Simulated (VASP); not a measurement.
Here is the system:

```
CELL_PARAMETERS angstrom
      0.00000     2.22317     2.22317
      2.22317     0.00000     2.22317
      2.22317     2.22317     0.00000
ATOMIC_POSITIONS crystal
  Ta 0.00000 0.00000 0.00000
  C  0.50000 0.50000 0.50000
```

The numbers are results of SCAN meta-GGA, VASP's PBE PAW potentials (set 64) (plane waves; VASP), not measurements. Settings: 520 eV cut-off, 16×16×16 Γ-centred mesh, tetrahedra with Blöchl corrections, potentials Ta_pv C.

### Question
The job: TaC (space group Fm-3m), 2 atoms, SCAN, static run, 520 eV, 16×16×16 Γ-centred mesh. Roughly how much core time does it take on a busy server core?

### Answer
About 90 core-seconds (one run on a shared machine, a rough figure). It had 145 irreducible k-points, 11 bands, up to 609 plane waves and 23 electronic steps.

The structure comes from a measured TaC entry (Fm-3m) of the Crystallography Open Database, whose conditions weren't checked. It was relaxed first.
